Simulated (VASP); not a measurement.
All values below come from r2SCAN meta-GGA, VASP's PBE PAW potentials (set 64) (plane waves; VASP).

VASP ran on this input.

**INCAR**
```
SYSTEM = ScCo
PREC = Accurate
ENCUT = 480
EDIFF = 1E-7
NELM = 100
ALGO = Normal
LREAL = .FALSE.
LASPH = .TRUE.
ISMEAR = 1
SIGMA = 0.1
METAGGA = R2SCAN
LMIXTAU = .TRUE.
LMAXMIX = 4
ISPIN = 2
LORBIT = 10
LWAVE = .FALSE.
LCHARG = .FALSE.
ISIF = 2
```

File KPOINTS:
```
Automatic mesh
0
Gamma
10 10 10
0 0 0
```

### POSCAR
```
ScCo
1
    3.1422600000    -0.0471339000     0.0000000000
   -0.0471339000     3.1422600000     0.0000000000
    0.0000000000     0.0000000000     3.1422600000
Sc Co
1 1
Direct
  0.5000000000   0.5000000000   0.5000000000
  0.0000000000   0.0000000000   0.0000000000
```

POTCAR, in this order: Sc_sv Co (PBE.64 set). Program: vasp_std. The INCAR's line for the spin-polarised start is left out here.

The resulting files:

OSZICAR:
```
       N       E                     dE             d eps       ncg     rms          rms(c)
DAV:   1     0.197731480445E+03    0.19773E+03   -0.93085E+03 10536   0.156E+03
DAV:   2    -0.214905262239E+02   -0.21922E+03   -0.21527E+03 11418   0.521E+02
DAV:   3    -0.306126735198E+02   -0.91221E+01   -0.88920E+01 15396   0.129E+02
DAV:   4    -0.308307764306E+02   -0.21810E+00   -0.21729E+00 13744   0.169E+01
DAV:   5    -0.308391639393E+02   -0.83875E-02   -0.83852E-02 15662   0.312E+00    0.158E+01
DAV:   6    -0.318979792041E+02   -0.10588E+01   -0.57881E+01 10772   0.111E+02    0.230E+01
DAV:   7    -0.251264968029E+02    0.67715E+01   -0.19102E+01 12888   0.611E+01    0.304E+00
DAV:   8    -0.253174219215E+02   -0.19093E+00   -0.38725E+00 18450   0.181E+01    0.531E+00
DAV:   9    -0.251226729694E+02    0.19475E+00   -0.11130E+00 18224   0.130E+01    0.163E+00
DAV:  10    -0.251659590878E+02   -0.43286E-01   -0.14199E-01 13264   0.470E+00    0.115E+00
DAV:  11    -0.251902330025E+02   -0.24274E-01   -0.15798E-01 16334   0.347E+00    0.669E-01
DAV:  12    -0.252058601699E+02   -0.15627E-01   -0.10139E-01 16566   0.261E+00    0.477E-01
DAV:  13    -0.252083090133E+02   -0.24488E-02   -0.22880E-02 14894   0.144E+00    0.202E-01
DAV:  14    -0.252083309103E+02   -0.21897E-04   -0.44781E-03 15686   0.626E-01    0.887E-02
DAV:  15    -0.252084175292E+02   -0.86619E-04   -0.42921E-04 12006   0.254E-01    0.391E-02
DAV:  16    -0.252084270692E+02   -0.95401E-05   -0.16816E-04 15202   0.113E-01    0.134E-02
DAV:  17    -0.252084297745E+02   -0.27053E-05   -0.29772E-05 17312   0.446E-02    0.999E-03
DAV:  18    -0.252084307604E+02   -0.98595E-06   -0.15805E-06 13000   0.151E-02    0.818E-03
DAV:  19    -0.252084300758E+02    0.68457E-06   -0.24490E-06 12652   0.162E-02    0.298E-03
DAV:  20    -0.252084300551E+02    0.20786E-07   -0.55178E-07 11856   0.610E-03
   1 F= -.25208430E+02 E0= -.25208458E+02  d E =0.837914E-04  mag=     0.2189
```

### OUTCAR
```
------------------------ aborting loop because EDIFF is reached ----------------------------------------
  FORCE on cell =-STRESS in cart. coord.  units (eV):
  Direction    XX          YY          ZZ          XY          YZ          ZX
  --------------------------------------------------------------------------------------
  Total        0.0256761      0.0256761      0.0144731      0.3329850      0.0000000      0.0000000
  in kB        1.3262036      1.3262036      0.7475543     17.1991356      0.0000000      0.0000000
  external PRESSURE =       1.1333205 kB  Pullay stress =       0.0000000 kB
  volume of cell :       31.02
      direct lattice vectors                 reciprocal lattice vectors
     3.142260000 -0.047133900  0.000000000     0.318313905  0.004774709  0.000000000
    -0.047133900  3.142260000  0.000000000     0.004774709  0.318313905  0.000000000
     0.000000000  0.000000000  3.142260000     0.000000000  0.000000000  0.318242284
 POSITION                                       TOTAL-FORCE (eV/Angst)
 -----------------------------------------------------------------------------------
      1.54756      1.54756      1.57113         0.000000      0.000000      0.000000
      0.00000      0.00000      0.00000        -0.000000      0.000000      0.000000
 -----------------------------------------------------------------------------------
    total drift:                                0.000000      0.000000     -0.000000
  FREE ENERGIE OF THE ION-ELECTRON SYSTEM (eV)
  ---------------------------------------------------
  free  energy   TOTEN  =       -25.2084300551 eV

  energy  without entropy=      -25.2085138465  energy(sigma->0) =      -25.20845799

 total charge

# of ion       s       p       d       tot
------------------------------------------
    1        2.261   6.187   1.096   9.544
    2        0.536   0.347   7.333   8.216
--------------------------------------------------
tot          2.797   6.534   8.428  17.760

 magnetization (x)

# of ion       s       p       d       tot
------------------------------------------
    1       -0.030  -0.068  -0.388  -0.486
    2        0.034  -0.122   1.177   1.089
--------------------------------------------------
tot          0.004  -0.190   0.789   0.603
```
(Selected blocks of OUTCAR.)

The run has a spin-polarised start.

The structure comes from a computed database's ScCo entry (Pm-3m); how it stands against other phases isn't given here. This cell was strained or had an atom moved on purpose.
